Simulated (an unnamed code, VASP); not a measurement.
# Cross-check of PtSeS (1T-PtSSe bilayer, AA) between VASP and the unnamed code, part 2 of 2

One calculation is typed for both programs; each brings its own data sets. How far apart do they land? Of the first pair: The structure shown is the start of the unnamed-code relaxation below; VASP solves that cell, so the two are compared at the walk's first step.

VASP 6.6.1 and the unnamed code.

So far: Starting point; the unnamed code: relaxation, PBE with D3(BJ); VASP: single point, PBE with D3(BJ), start cell, pair 1.

## Step 3: VASP: single point, PBE with D3(BJ), start cell, pair 1 (continued)

Level of this step: PBE with D3(BJ); plane waves and PAW (Se, Pt, S) (VASP).

Numbers of over 12 decimals in the logs are rounded to 6 here.

From OUTCAR (step 3):

```text
ion  position               nearest neighbor table
   1  0.667  0.333  0.420-   3 2.44   3 2.44   3 2.44
   2  0.667  0.333  0.533-   4 2.44   4 2.44   4 2.44
   3  0.000  0.000  0.447-   5 2.29   5 2.29   5 2.29   1 2.44   1 2.44   1 2.44
   4  0.000  0.000  0.560-   6 2.29   6 2.29   6 2.29   2 2.44   2 2.44   2 2.44
   5  0.333  0.667  0.467-   3 2.29   3 2.29   3 2.29
   6  0.333  0.667  0.580-   4 2.29   4 2.29   4 2.29

  LATTYP: Found a hexagonal cell.
 ALAT       =     3.6600000000
 C/A-ratio  =    12.4575997268

 Subroutine GETGRP returns: Found  6 space group operations
 (whereof  6 operations were pure point group operations)

The static configuration has the point symmetry C_3v.

 Found     19 irreducible k-points:

   k-points           NKPTS =     19   k-points in BZ     NKDIM =     19   number of bands    NBANDS=     28

   dimension x,y,z NGX =    24 NGY =   24 NGZ =  300
   dimension x,y,z NGXF=    48 NGYF=   48 NGZF=  600

   ENCUT  =  400.0 eV  29.40 Ry    5.42 a.u.   5.97  5.97 74.35*2*pi/ulx,y,z

   NELECT =      44.0000    total number of electrons

 k-points in reciprocal lattice and weights: Automatic mesh
   0.00000000  0.00000000  0.00000000       0.007
   0.08333333  0.00000000  0.00000000       0.042
   0.16666667 -0.00000000  0.00000000       0.042
   0.25000000  0.00000000  0.00000000       0.042
   0.33333333  0.00000000  0.00000000       0.042
   0.41666667 -0.00000000  0.00000000       0.042
   0.50000000  0.00000000  0.00000000       0.021
   0.08333333  0.08333333  0.00000000       0.042
   0.16666667  0.08333333  0.00000000       0.083
[...]
0.33333333  0.25000000  0.00000000       0.083
   0.33333333  0.33333333  0.00000000       0.014

 dipolmoment           0.000000      0.000000      0.082229 electrons x Angstroem

 average (electrostatic) potential at core
       1 -61.8710       2 -61.3911       3 -78.1828       4 -77.6618       5 -95.1543
       6 -94.5858

 E-fermi :  -2.3064

 k-point     1 :       0.0000    0.0000    0.0000
  band No.  band energies     occupation
    ...
     18      -4.0429      2.00000
     19      -3.5652      2.00000
     20      -3.5127      2.00000
     21      -3.5127      2.00000
     22      -3.3117      2.00000
     23      -0.1361      0.00000
     24      -0.1361      0.00000
     25       0.4182      0.00000
     26       0.4182      0.00000
     27       1.0645      0.00000
    ...

 k-point     2 :       0.0833    0.0000    0.0000
  band No.  band energies     occupation
    ...
     18      -4.0512      2.00000
     19      -3.9963      2.00000
     20      -3.5209      2.00000
     21      -3.0904      2.00000
     22      -3.0656      2.00000
     23      -0.6641      0.00000
     24      -0.3012      0.00000
     25      -0.0911      0.00000
     26       0.2595      0.00000
     27       1.2719      0.00000
    ...

 k-point     3 :       0.1667   -0.0000    0.0000
  band No.  band energies     occupation
    ...
     18      -4.1733      2.00000
     19      -4.0328      2.00000
     20      -3.6417      2.00000
     21      -3.0244      2.00000
     22      -2.7653      1.99979
     23      -1.5333      0.00000
     24      -0.9744      0.00000
     25      -0.5742      0.00000
     26      -0.0055      0.00000
     27       1.6927      0.00000
    ...

 Edisp (eV)   -2.13831

  Total      11.14077    11.14077     9.37939     0.00000     0.00000     0.00000
  in kB      33.74562    33.74562    28.41037     0.00000     0.00000     0.00000
  external pressure =       31.97 kB  Pullay stress =        0.00 kB

  energy-cutoff  :      400.00
  volume of cell :      528.94
      direct lattice vectors                 reciprocal lattice vectors
     3.660000000  0.000000000  0.000000000     0.273224044  0.157745974  0.000000000
    -1.830000000  3.169653000  0.000000000     0.000000000  0.315491948  0.000000000
     0.000000000  0.000000000 45.594815000     0.000000000  0.000000000  0.021932318

 POSITION                                       TOTAL-FORCE (eV/Angst)
 -----------------------------------------------------------------------------------
      1.83000      1.05655     19.15000         0.000000     -0.000000     -1.693094
      1.83000      1.05655     24.32241         0.000000     -0.000000     -1.712403
      0.00000      0.00000     20.37798        -0.000000     -0.000000     -1.651610
      0.00000      0.00000     25.55039        -0.000000     -0.000000     -1.974740
     -0.00000      2.11310     21.27241         0.000000      0.000000      3.546627
     -0.00000      2.11310     26.44481        -0.000000      0.000000      3.485221
 -----------------------------------------------------------------------------------
    total drift:                               -0.000001     -0.000000      0.000562

  FREE ENERGIE OF THE ION-ELECTRON SYSTEM (eV)
  ---------------------------------------------------
  free  energy   TOTEN  =       -30.5064629809 eV

  energy  without entropy=      -30.5061092394  energy(sigma->0) =      -30.50628611

 vacuum level on the upper side and lower side of the slab         3.216         1.932

 total charge
# of ion       s       p       d       tot
------------------------------------------
    1        1.486   2.301   0.075   3.861
    2        1.488   2.292   0.077   3.857
    3        0.741   0.891   8.094   9.725
    4        0.742   0.892   8.091   9.725
    5        1.350   2.337   0.000   3.687
    6        1.348   2.341   0.000   3.689
--------------------------------------------------
tot          7.154  11.054  16.336  34.545

[... 3 further parts left out ...]
```

## Step 4: Differences

Known differences besides the potentials themselves: the unnamed code cuts the interaction across the vacuum, VASP repeats the sheet with a dipole correction (LDIPOL); the data sets hold 80 valence electrons in the unnamed code (on its default PAW (the set named soft_2) files) and 44 in VASP; the cutoff is 420 eV in the unnamed code and 400 eV in VASP. Total energies have different zeros and are not compared.

Forces (eV/Å; atoms numbered as in POSCAR):

```csv
atom,"unnamed code x, y, z","VASP x, y, z"
Se1,"0.000, 0.000, -1.694","0.000, 0.000, -1.693"
Se2,"0.000, 0.000, -1.713","0.000, 0.000, -1.712"
Pt3,"0.000, 0.000, -1.677","0.000, 0.000, -1.652"
Pt4,"0.000, 0.000, -2.001","0.000, 0.000, -1.975"
S5,"0.000, 0.000, 3.574","0.000, 0.000, 3.547"
S6,"0.000, 0.000, 3.511","0.000, 0.000, 3.485"
```

The forces differ by 12 meV/Å r.m.s., which is 0.9 % of the r.m.s. force of 1.437 eV/Å (both taken over all components). Where the cell holds vacuum, a pressure given here is an average over it and none of the material.

## Step 5: unnamed code: relaxation, PBE with D3(BJ)

This run makes the geometry at which the two programs are then compared.

The structure compared here is the end of the unnamed-code relaxation.

This is the run of step 2 again, met here at its other cell.

## Step 6: VASP: single point, PBE with D3(BJ), relaxed cell, pair 2

The same cell, functional, mesh and smearing now go to VASP, with its own data sets.

File INCAR:

```
SYSTEM = PtSeS
PREC = Accurate
ENCUT = 400
EDIFF = 1E-06
NELM = 120
ISMEAR = -1
SIGMA = 0.05
LREAL = .FALSE.
ALGO = Normal
GGA = PE
IVDW = 12
NBANDS = 28
LASPH = .TRUE.
LORBIT = 11
LWAVE = .FALSE.
LCHARG = .FALSE.
ISIF = 2
LDIPOL = .TRUE.
IDIPOL = 3
DIPOL = 0.5 0.5 0.501
LVHAR = .TRUE.
GGA_COMPAT = .FALSE.
EFERMI = MIDGAP
NELMDL = -8
KPAR = 2
```

File POSCAR:

```
PtSeS
1.0
    3.6466108422      0.0000000000      0.0000000000
   -1.8233054211      3.1580576270      0.0000000000
    0.0000000000      0.0000000000     45.5948152947
Se Pt S
2 2 2
Direct
    0.6666666667      0.3333333333      0.4195742866
    0.6666666667      0.3333333333      0.5263057388
    0.0000000000      0.0000000000      0.4492103556
    0.0000000000      0.0000000000      0.5551310007
    0.3333333333      0.6666666667      0.4752916991
    0.3333333333      0.6666666667      0.5818025155
```

File KPOINTS:

```
Automatic mesh
0
Gamma
12 12 1
0 0 0
```

The projector-augmented-wave data sets are Se, Pt and S (PBE family, release 64).

On the command line:

```console
> mpirun -np 2 vasp_std
```

The program printed:

```text
[... set-up lines as in an earlier step ...]
 entering main loop
       N       E                     dE             d eps       ncg     rms          rms(c)
DAV:   1     0.350704061646E+03    0.35070E+03   -0.12879E+04  1104   0.936E+02
DAV:   2     0.158323180912E+02   -0.33487E+03   -0.32373E+03  1692   0.198E+02
DAV:   3    -0.305641383873E+02   -0.46396E+02   -0.45771E+02  1352   0.858E+01
DAV:   4    -0.316840678406E+02   -0.11199E+01   -0.11032E+01  1408   0.154E+01
[...]
DAV:  29    -0.295292050245E+02   -0.10917E-05   -0.37774E-08   716   0.686E-04    0.402E-04
DAV:  30    -0.295292061883E+02   -0.11638E-05   -0.40117E-08   692   0.599E-04    0.118E-04
DAV:  31    -0.295292067145E+02   -0.52617E-06   -0.15650E-08   692   0.342E-04
   1 F= -.31757108E+02 E0= -.31756552E+02  d E =-.111213E-02
```

Hardware: 2 MPI ranks of Intel Xeon 6975P-C (Granite Rapids), shared host.

OUTCAR, selected parts (step 6):

```text
 Edisp (eV)   -2.22790

  Total      -0.17662    -0.17662    -0.11427     0.00000     0.00000     0.00000
  in kB      -0.53892    -0.53892    -0.34868     0.00000     0.00000     0.00000
  external pressure =       -0.48 kB  Pullay stress =        0.00 kB

 POSITION                                       TOTAL-FORCE (eV/Angst)
 -----------------------------------------------------------------------------------
      1.82331      1.05269     19.13041         0.000000     -0.000000      0.003206
      1.82331      1.05269     23.99681        -0.000000      0.000000      0.003913
      0.00000      0.00000     20.48166        -0.000000     -0.000000      0.022396
      0.00000      0.00000     25.31110        -0.000000     -0.000000      0.031999
     -0.00000      2.10537     21.67084        -0.000000     -0.000000     -0.029918
     -0.00000      2.10537     26.52718         0.000000     -0.000000     -0.031596
 -----------------------------------------------------------------------------------
    total drift:                               -0.000001     -0.000000     -0.000322

  FREE ENERGIE OF THE ION-ELECTRON SYSTEM (eV)
  ---------------------------------------------------
  free  energy   TOTEN  =       -31.7571080629 eV

  energy  without entropy=      -31.7559959289  energy(sigma->0) =      -31.75655200

[... 1 part as in an earlier step ...]

[... 2 further parts left out ...]
[key lines of the parts left out:]
E-fermi :  -2.3856
```

## Step 7: Comparison

What differs besides the data sets and the points named for the pairs above, as far as they apply: the data sets hold 80 valence electrons in the unnamed code (on its default PAW (the set named soft_2) files) and 44 in VASP. Total energies have different zeros and are not compared.

Both answers:

```
              quantity  unnamed  VASP  difference
gap on the k mesh (eV)   0.386  0.389      -0.003
```

The largest component of a force difference here is 32 meV/Å. A gap on the mesh is an upper bound, since the band edges may lie between its points; neither run holds spin-orbit coupling, which can move the band edges of a compound of Pt. Where the cell holds vacuum, a pressure given here is an average over it and none of the material.

## Step 8: Outcome

```json
{
  "r.m.s. force difference (single point, PBE with D3(BJ), start cell, pair 1)": "0.86 % of the r.m.s. force",
  "r.m.s. force difference (single point, PBE with D3(BJ), relaxed cell, pair 2)": "13 meV/Å"
}
```

What this shows: The r.m.s. force difference is 13 meV/Å (single point, PBE with D3(BJ), relaxed cell, pair 2), beyond the 12 meV/Å picked in this series as the mark of a large difference. The data sets hold unlike numbers of valence electrons (80 in the unnamed code and 44 in VASP), so part of the differences may come from the potentials. What causes the difference of the single point, PBE with D3(BJ), relaxed cell, pair 2 pair stays open here. Such differences can come from data sets, numerical settings and the points named under the comparisons, not from the functional's error against experiment.

[Lines on the potential files, build, host, timing and source positions are cut from VASP's logs without a mark.]

[Logs are printed without paths, hosts, clocks, repeated set-up lines and the standing remarks that a program may print on its own settings, such as how far it seeks lower states.]

[Hosts, paths, dates, database ids (printed as entryN), source tags and the programs' standing remarks are cut or masked in the printed files.]

[VASP runs that did not converge can be left out without a line of their own.]
